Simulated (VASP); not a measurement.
# A VASP study of CoO (r2SCAN): structure first, properties next, part 2 of 6

Aim: relax CoO, then compute properties on the relaxed cell. The start is a cell from a database of measured crystal structures.

VASP 6.6.1, plane waves and PAW; the level of theory is named at each step.

So far, gap on the k-mesh (eV): step 3 (magnetic order: antiferromagnetic, q = (0, 0, 1/2)) 0.921.

**4. Magnetic order: antiferromagnetic, q = (1/2, 1/2, 0)**

Level of this step: r2SCAN, spin-polarised from an antiferromagnetic start; plane waves and PAW (Co, O) (VASP).

Next, a pattern with opposite moments, which needs a doubled cell; q is given in the reciprocal vectors of the primitive cell.

Contents of INCAR:

```
SYSTEM = CoO
PREC = Accurate
ENCUT = 520
EDIFF = 1E-06
NELM = 100
ISMEAR = 0
SIGMA = 0.05
LREAL = .FALSE.
ALGO = Normal
METAGGA = R2SCAN
LASPH = .TRUE.
NBANDS = 23
ISPIN = 2
MAGMOM = 2 -2 0 0
LMAXMIX = 4
LORBIT = 11
LWAVE = .FALSE.
LCHARG = .FALSE.
KPAR = 4
ISIF = 2
```

Contents of POSCAR:

```
CoO
1.0
    2.1315000000      2.1315000000      0.0000000000
   -2.1315000000      2.1315000000      0.0000000000
    0.0000000000      0.0000000000      4.2630000000
Co O
2 2
Direct
    0.0000000000      0.0000000000      0.0000000000
    0.5000000000      0.5000000000      0.5000000000
    0.0000000000      0.0000000000      0.5000000000
    0.5000000000      0.5000000000      0.0000000000
```

Contents of KPOINTS:

```
Automatic mesh
0
Gamma
7 7 5
0 0 0
```

The projector-augmented-wave data sets are Co and O (PBE family, release 64).

Run with:

```
$ mpirun -np 4 vasp_std
```

What it wrote:

```text
[... set-up lines as in an earlier step ...]
 entering main loop
       N       E                     dE             d eps       ncg     rms          rms(c)
DAV:   1     0.228641819572E+03    0.22864E+03   -0.14349E+04  2760   0.163E+03
DAV:   2    -0.273005939127E+02   -0.25594E+03   -0.23329E+03  2942   0.357E+02
DAV:   3    -0.526452631045E+02   -0.25345E+02   -0.24305E+02  3278   0.132E+02
DAV:   4    -0.532479852546E+02   -0.60272E+00   -0.60094E+00  3131   0.211E+01
DAV:   5    -0.532709013006E+02   -0.22916E-01   -0.22914E-01  3977   0.370E+00    0.243E+01
DAV:   6    -0.436726829406E+02    0.95982E+01   -0.56269E+01  3613   0.115E+02    0.292E+01
DAV:   7    -0.419080787912E+02    0.17646E+01   -0.21639E+01  3242   0.839E+01    0.119E+01
DAV:   8    -0.421784542681E+02   -0.27038E+00   -0.20258E+00  3220   0.124E+01    0.622E+00
DAV:   9    -0.421817446853E+02   -0.32904E-02   -0.56791E-01  4277   0.114E+01    0.233E+00
DAV:  10    -0.421967895323E+02   -0.15045E-01   -0.13253E-01  3571   0.556E+00    0.114E+00
DAV:  11    -0.421965315969E+02    0.25794E-03   -0.45774E-02  4190   0.260E+00    0.667E-01
DAV:  12    -0.422001361766E+02   -0.36046E-02   -0.57710E-03  3479   0.905E-01    0.293E-01
DAV:  13    -0.422009356590E+02   -0.79948E-03   -0.91020E-04  3959   0.413E-01    0.236E-01
DAV:  14    -0.422017099870E+02   -0.77433E-03   -0.12103E-03  3716   0.536E-01    0.483E-02
DAV:  15    -0.422017397385E+02   -0.29752E-04   -0.21840E-04  3445   0.161E-01    0.336E-02
DAV:  16    -0.422017495784E+02   -0.98399E-05   -0.14587E-05  4019   0.554E-02    0.174E-02
DAV:  17    -0.422017594434E+02   -0.98650E-05   -0.54686E-06  3949   0.387E-02    0.811E-03
DAV:  18    -0.422017627968E+02   -0.33533E-05   -0.18198E-06  2275   0.155E-02    0.339E-03
DAV:  19    -0.422017630814E+02   -0.28462E-06   -0.83615E-07  1627   0.115E-02
   1 F= -.42201763E+02 E0= -.42200281E+02  d E =-.296495E-02  mag=     0.0000
```

It took 49 s on 4 MPI ranks of Intel Xeon Platinum 8259CL at 2.50GHz (Skylake/Cascade Lake), shared host; peak memory 0.74 GiB.

Parts of OUTCAR (step 4):

```text
  LATTYP: Found a simple tetragonal cell.
 ALAT       =     3.0143962082
 C/A-ratio  =     1.4142135624

 Subroutine GETGRP returns: Found 16 space group operations
 (whereof 16 operations were pure point group operations)

The static configuration has the point symmetry D_4h.

 Found     30 irreducible k-points:

   k-points           NKPTS =     30   k-points in BZ     NKDIM =     30   number of bands    NBANDS=     23

   dimension x,y,z NGX =    24 NGY =   24 NGZ =   32
   dimension x,y,z NGXF=    48 NGYF=   48 NGZF=   64

   ENCUT  =  520.0 eV  38.22 Ry    6.18 a.u.   5.60  5.60  7.93*2*pi/ulx,y,z

   NELECT =      30.0000    total number of electrons

 E-fermi :   7.6834

 spin component 1
 k-point     1 :       0.0000    0.0000    0.0000
  band No.  band energies     occupation
    ...
     12       5.1887      1.00000
     13       5.1887      1.00000
     14       6.9633      1.00000
     15       7.1221      1.00000
     16       7.1221      1.00000
     17       8.3966      0.00000
     18       9.4700      0.00000
     19      10.2549      0.00000
     20      14.6331      0.00000
     21      18.6884      0.00000
    ...

 k-point     2 :       0.1429    0.0000    0.0000
  band No.  band energies     occupation
    ...
     12       5.2748      1.00000
     13       5.5806      1.00000
     14       7.1042      1.00000
     15       7.1870      1.00000
     16       7.3559      1.00000
     17       8.9017      0.00000
     18      10.1271      0.00000
     19      10.6173      0.00000
     20      15.2242      0.00000
     21      18.6505      0.00000
    ...

 k-point     3 :       0.2857    0.0000    0.0000
  band No.  band energies     occupation
    ...
     11       5.3107      1.00000
     12       5.9376      1.00000
     13       6.3668      1.00000
     14       7.0606      1.00000
     15       7.3379      1.00000
     16       8.0368      0.00000
     17       9.9091      0.00000
     18      10.3674      0.00000
     19      12.2972      0.00000
     20      16.6010      0.00000
    ...

 k-point     4 :       0.4286    0.0000    0.0000
  band No.  band energies     occupation
    ...
     11       5.3835      1.00000
     12       6.1273      1.00000
     13       7.0215      1.00000
     14       7.1161      1.00000
     15       7.4639      1.00000
     16       8.5698      0.00000
     17      10.4377      0.00000
     18      10.6719      0.00000
     19      14.1372      0.00000
     20      15.9888      0.00000
    ...

  Total       -2.2958144     -2.2958144      1.4691921      0.0000000     -0.0000000      0.0000000
  in kB      -94.9579573    -94.9579573     60.7677507      0.0000000     -0.0000000      0.0000000
  external PRESSURE =     -43.0493880 kB  Pullay stress =       0.0000000 kB

  energy-cutoff  :      520.00
  volume of cell :       38.74
      direct lattice vectors                 reciprocal lattice vectors
     2.131500000  2.131500000  0.000000000     0.234576589  0.234576589  0.000000000
    -2.131500000  2.131500000  0.000000000    -0.234576589  0.234576589  0.000000000
     0.000000000  0.000000000  4.263000000     0.000000000  0.000000000  0.234576589

 POSITION                                       TOTAL-FORCE (eV/Angst)
 -----------------------------------------------------------------------------------
      0.00000      0.00000      0.00000        -0.000000      0.000000     -0.000000
      0.00000      2.13150      2.13150        -0.000000      0.000000     -0.000000
      0.00000      0.00000      2.13150         0.000000     -0.000000     -0.000000
      0.00000      2.13150      0.00000         0.000000      0.000000      0.000000
 -----------------------------------------------------------------------------------
    total drift:                                0.000000     -0.000000     -0.000000

  FREE ENERGIE OF THE ION-ELECTRON SYSTEM (eV)
  ---------------------------------------------------
  free  energy   TOTEN  =       -42.2017630814 eV

  energy  without entropy=      -42.1987981303  energy(sigma->0) =      -42.20028061

 total charge
# of ion       s       p       d       tot
------------------------------------------
    1        0.295   0.363   7.118   7.776
    2        0.295   0.363   7.118   7.776
    3        1.557   3.471   0.000   5.028
    4        1.557   3.471   0.000   5.028
--------------------------------------------------
tot          3.704   7.668  14.236  25.608

 magnetization (x)
# of ion       s       p       d       tot
------------------------------------------
    1        0.030   0.026   2.567   2.623
    2       -0.030  -0.026  -2.567  -2.623
    3       -0.013  -0.151   0.000  -0.163
    4        0.013   0.151   0.000   0.163
--------------------------------------------------
tot         -0.000  -0.000   0.000  -0.000

[... 6 further parts left out ...]
```

At this level the cell is under a tension of 4.3 GPa, so at these settings it is away from equilibrium.

This step gave:

```yaml
irreducible_k_points: 30
symmetry_operations: 16
free_energy_toten: -42.20 eV
energy_at_zero_smearing: -42.20 eV
fermi_energy: 7.683 eV
pressure: -4.305 GPa
metallic: yes
```

Spin moment in the PAW sphere by atom:

```csv
atom,spin moment in the PAW sphere (μB)
Co1,2.62
Co2,-2.62
O3,-0.16
O4,0.16
```

The energy lies -26.9 meV an atom from the first pattern. The run ends antiferromagnetic with a largest moment of 2.62 μB, and the mesh shows no gap.

**5. The orders side by side**

This step: collinear orders at r2SCAN; plane waves and PAW (VASP 6.6.1).

No new run; the numbers come from the runs before.

Patterns, by row:

```
                               start  atoms  energy less that of the first (meV/atom)  largest site moment (μB)          end state
                       ferromagnetic      2                                         0                      2.69      ferromagnetic
  antiferromagnetic, q = (0, 0, 1/2)      4                                    -181.2                      2.59  antiferromagnetic
antiferromagnetic, q = (1/2, 1/2, 0)      4                                     -26.9                      2.62  antiferromagnetic
```

The session goes on in the lowest magnetic state found: antiferromagnetic, q = (0, 0, 1/2). The next one lies 154.4 meV an atom higher.

**6. Full relaxation (r2SCAN)**

This step: r2SCAN, spin-polarised from an antiferromagnetic start; plane waves and PAW (Co, O) (VASP 6.6.1).

Properties are meant for the cell that this level of theory prefers, so cell and atoms are relaxed first (ISIF = 3) until forces and stress are small; EDIFFG sets the threshold.

INCAR: that of step 4 with these lines changed.

```diff
@@ -13,3 +13,3 @@
 ISPIN = 2
-MAGMOM = 2 -2 0 0
+MAGMOM = 2.59 -2.59 0 0
 LMAXMIX = 4
@@ -19,2 +19,5 @@
 KPAR = 4
-ISIF = 2
+IBRION = 2
+NSW = 60
+ISIF = 3
+EDIFFG = -0.01
```

Contents of POSCAR:

```
CoO
1.0
    0.0000000000      2.1315000000      2.1315000000
    2.1315000000      0.0000000000      2.1315000000
    4.2630000000      4.2630000000      0.0000000000
Co O
2 2
Direct
    0.0000000000      0.0000000000      0.0000000000
    0.0000000000      0.0000000000      0.5000000000
    0.5000000000      0.5000000000      0.2500000000
    0.5000000000      0.5000000000      0.7500000000
```

Contents of KPOINTS:

```
Automatic mesh
0
Gamma
11 11 11
0 0 0
```

Run with:

```
$ mpirun -np 4 vasp_std
```

What it wrote:

```text
[... set-up lines as in an earlier step ...]
 entering main loop
       N       E                     dE             d eps       ncg     rms          rms(c)
DAV:   1     0.226166120989E+03    0.22617E+03   -0.14417E+04 13624   0.163E+03
DAV:   2    -0.278776725323E+02   -0.25404E+03   -0.23084E+03 14146   0.357E+02
DAV:   3    -0.537118344369E+02   -0.25834E+02   -0.24755E+02 16092   0.133E+02
DAV:   4    -0.543377800723E+02   -0.62595E+00   -0.62414E+00 15256   0.215E+01
DAV:   5    -0.543608088522E+02   -0.23029E-01   -0.23027E-01 19126   0.372E+00    0.229E+01
DAV:   6    -0.442913818366E+02    0.10069E+02   -0.50355E+01 17559   0.120E+02    0.320E+01
DAV:   7    -0.421004087164E+02    0.21910E+01   -0.23970E+01 15064   0.862E+01    0.119E+01
DAV:   8    -0.422376821828E+02   -0.13727E+00   -0.17716E+00 16080   0.107E+01    0.631E+00
DAV:   9    -0.425712399649E+02   -0.33356E+00   -0.21310E+00 21259   0.134E+01    0.338E+00
DAV:  10    -0.426538123039E+02   -0.82572E-01   -0.16591E-01 19588   0.507E+00    0.263E+00
DAV:  11    -0.427561343781E+02   -0.10232E+00   -0.11436E-01 21134   0.661E+00    0.134E+00
DAV:  12    -0.427992608468E+02   -0.43126E-01   -0.29617E-02 20246   0.240E+00    0.800E-01
DAV:  13    -0.428135281679E+02   -0.14267E-01   -0.82932E-03 20316   0.119E+00    0.466E-01
DAV:  14    -0.428172413062E+02   -0.37131E-02   -0.26309E-03 19380   0.600E-01    0.183E-01
DAV:  15    -0.428177262264E+02   -0.48492E-03   -0.11041E-03 19487   0.498E-01    0.513E-02
DAV:  16    -0.428177744140E+02   -0.48188E-04   -0.14220E-04 18592   0.178E-01    0.243E-02
DAV:  17    -0.428177709621E+02    0.34519E-05   -0.94867E-06 18533   0.527E-02    0.108E-02
DAV:  18    -0.428177737764E+02   -0.28143E-05   -0.87011E-06 15776   0.475E-02    0.647E-03
DAV:  19    -0.428177769618E+02   -0.31853E-05   -0.25470E-06  9806   0.298E-02    0.427E-03
DAV:  20    -0.428177766626E+02    0.29916E-06   -0.49456E-07  7122   0.141E-02
   1 F= -.42817777E+02 E0= -.42817777E+02  d E =-.428178E+02  mag=    -0.0000
 curvature:   0.00 expect dE= 0.000E+00 dE for cont linesearch  0.000E+00
 trial: gam= 0.00000 g(F)=  0.129E-58 g(S)=  0.452E-01 ort = 0.000E+00 (trialstep = 0.100E+01)
 search vector abs. value=  0.452E-01
 bond charge predicted
       N       E                     dE             d eps       ncg     rms          rms(c)
DAV:   1    -0.431589467306E+02   -0.34117E+00   -0.67795E+00 13636   0.338E+01    0.432E+00
DAV:   2    -0.428463466968E+02    0.31260E+00   -0.74432E-01 16286   0.112E+01    0.249E+00
DAV:   3    -0.428323482593E+02    0.13998E-01   -0.59506E-02 15409   0.298E+00    0.144E+00
DAV:   4    -0.428274882648E+02    0.48600E-02   -0.33525E-03 15623   0.724E-01    0.597E-01
DAV:   5    -0.428248305133E+02    0.26578E-02   -0.17412E-03 18104   0.518E-01    0.926E-02
DAV:   6    -0.428249249103E+02   -0.94397E-04   -0.14222E-04 15308   0.140E-01    0.400E-02
DAV:   7    -0.428249168407E+02    0.80697E-05   -0.26595E-05 16193   0.809E-02    0.325E-02
DAV:   8    -0.428249217128E+02   -0.48721E-05   -0.45927E-06 15819   0.238E-02    0.604E-03
DAV:   9    -0.428249223383E+02   -0.62550E-06   -0.65457E-07  8046   0.125E-02
   2 F= -.42824922E+02 E0= -.42824922E+02  d E =-.714568E-02  mag=    -0.0000
 trial-energy change:   -0.007146  1 .order   -0.006604   -0.045236    0.032029
 step:   0.5956(harm=  0.5855)  dis= 0.00000  next Energy=   -42.831363 (dE=-0.136E-01)
 bond charge predicted
       N       E                     dE             d eps       ncg     rms          rms(c)
DAV:   1    -0.428853314846E+02   -0.60410E-01   -0.11300E+00 14376   0.139E+01    0.174E+00
DAV:   2    -0.428351587766E+02    0.50173E-01   -0.11929E-01 16264   0.457E+00    0.105E+00
DAV:   3    -0.428328079726E+02    0.23508E-02   -0.91733E-03 15508   0.124E+00    0.596E-01
DAV:   4    -0.428319082057E+02    0.89977E-03   -0.57395E-04 15665   0.291E-01    0.254E-01
DAV:   5    -0.428314457131E+02    0.46249E-03   -0.29149E-04 16974   0.212E-01    0.373E-02
DAV:   6    -0.428314330598E+02    0.12653E-04   -0.22571E-05 17545   0.689E-02    0.147E-02
DAV:   7    -0.428314335051E+02   -0.44528E-06   -0.51468E-06 15784   0.348E-02
   3 F= -.42831434E+02 E0= -.42831434E+02  d E =-.136568E-01  mag=     0.0000
 curvature:  -0.29 expect dE=-0.222E-04 dE for cont linesearch -0.578E-06
 trial: gam=-0.00493 g(F)=  0.852E-59 g(S)=  0.757E-04 ort = 0.299E-03 (trialstep = 0.919E+00)
 search vector abs. value=  0.739E-04
 reached required accuracy - stopping structural energy minimisation
```

Elapsed: 8.1 min, on 4 MPI ranks; peak memory 1.4 GiB; 32 min of CPU time.

From OUTCAR (step 6):

```text
   k-points           NKPTS =    146   k-points in BZ     NKDIM =    146   number of bands    NBANDS=     23

   NELECT =      30.0000    total number of electrons

 E-fermi :   8.2409

 spin component 1
 k-point     1 :       0.0000    0.0000    0.0000
  band No.  band energies     occupation
    ...
     11       5.3052      1.00000
     12       6.0599      1.00000
     13       6.0600      1.00000
     14       7.0644      1.00000
     15       7.0663      1.00000
     16       9.0515      0.00000
     17       9.9737      0.00000
     18      10.8943      0.00000
     19      10.8949      0.00000
     20      13.8727      0.00000
    ...

 k-point     2 :       0.0909    0.0000    0.0000
  band No.  band energies     occupation
    ...
     11       5.5742      1.00000
     12       6.2902      1.00000
     13       6.3350      1.00000
     14       7.0475      1.00000
     15       7.1510      1.00000
     16       9.0581      0.00000
     17      10.5537      0.00000
     18      10.7531      0.00000
     19      10.7967      0.00000
     20      14.4173      0.00000
    ...

  Total       -0.0035675     -0.0035675     -0.0035675     -0.0322555      0.0322555      0.0322555
  in kB       -0.1511563     -0.1511563     -0.1511563     -1.3666850      1.3666850      1.3666850
  external PRESSURE =      -0.1511563 kB  Pullay stress =       0.0000000 kB

 POSITION                                       TOTAL-FORCE (eV/Angst)
 -----------------------------------------------------------------------------------
      0.00000      0.00000      0.00000         0.000000      0.000000     -0.000000
      2.11342      2.11342      0.00204         0.000000      0.000000     -0.000000
      2.11444      2.11444      2.11648         0.000000      0.000000      0.000000
      4.22786      4.22786      2.11851        -0.000000     -0.000000     -0.000000
 -----------------------------------------------------------------------------------
    total drift:                                0.000000     -0.000000     -0.000000

  FREE ENERGIE OF THE ION-ELECTRON SYSTEM (eV)
  ---------------------------------------------------
  free  energy   TOTEN  =       -42.8314335051 eV

  energy  without entropy=      -42.8314335051  energy(sigma->0) =      -42.83143351

 reached required accuracy - stopping structural energy minimisation

 magnetization (x)
# of ion       s       p       d       tot
------------------------------------------
    1        0.008   0.004   2.571   2.584
    2       -0.008  -0.004  -2.571  -2.584
    3        0.000   0.000   0.000   0.000
    4        0.000   0.000   0.000   0.000
--------------------------------------------------
tot          0.000   0.000   0.000   0.000

[... 5 parts as in an earlier step ...]

[... 11 further parts left out ...]
```

The magnetic order is the lowest of the few collinear ones that converged above; longer or canted patterns were not tried. The cell is doubled for it, so bands and modes from the zone boundary of the chemical cell fold onto Γ and the labels are those of the larger cell. The run keeps the 12 symmetry operations of its start, so it cannot find a distortion of lower symmetry.

Relaxation path:

```
step  energy less that of the first step (eV)  largest force (eV/Å)  pressure (GPa)  volume (Å³)
   1                                   0.0000                0.0000           -4.61        38.74
   2                                  -0.0071                0.0000            3.43        37.20
   3                                  -0.0137                0.0000           -0.02        37.81
```

| cell as run | before | after | change |
| --- | --- | --- | --- |
| a (Å) | 3.014 | 2.992 | -0.8 % |
| b (Å) | 3.014 | 2.992 | -0.8 % |
| c (Å) | 6.029 | 5.978 | -0.8 % |
| α (°) | 60.00 | 59.97 | -0.1 % |
| β (°) | 60.00 | 59.97 | -0.1 % |
| volume (Å³/atom) | 9.68 | 9.45 | -2.4 % |

The relaxed structure:

```xyz
4
Lattice="0.0000 2.1155 2.1155 2.1155 0.0000 2.1155 4.2268 4.2268 0.0041" Properties=species:S:1:pos:R:3 pbc="T T T"
Co    0.0000    0.0000    0.0000
Co    2.1134    2.1134    0.0020
O     2.1144    2.1144    2.1165
O     4.2279    4.2279    2.1185
```

Numbers from this step:

* irreducible k points: 146
* symmetry operations: 12
* free energy (TOTEN): -42.83 eV
* Fermi energy: 8.241 eV
* pressure: -0.01512 GPa
* metallic: no
* valence top at k: 0.4545, 0, 0
* conduction bottom at k: 0, 0, 0.4545
* least direct gap at k: 0.4545, 0, 0
* SCF cycles over all ionic steps: 36
* gap on the k-mesh: 0.8646 eV
* least direct gap on the k-mesh: 1.398 eV

Spin moment in the PAW sphere by atom:

| atom | spin moment in the PAW sphere (μB) |
| --- | --- |
| Co1 | 2.58 |
| Co2 | -2.58 |
| O3 | 0.00 |
| O4 | 0.00 |

It ends with forces that vanish by symmetry and a pressure of -0.02 GPa.

(Continued in part 3 of 6.)

[Lines on the potential files, build, host, timing and source positions are cut from VASP's logs without a mark.]

[Logs are printed without paths, hosts, clocks, repeated set-up lines and the standing remarks that a program may print on its own settings, such as how far it seeks lower states.]

[Hosts, paths, dates, database ids (printed as entryN), source tags and the programs' standing remarks are cut or masked in the printed files.]

[A measured line is paired with the nearest computed mode of its activity, which favours agreement.]

[In band tables of VASP the shares of atoms and orbitals are scaled to a sum of 1 inside the atoms' spheres.]
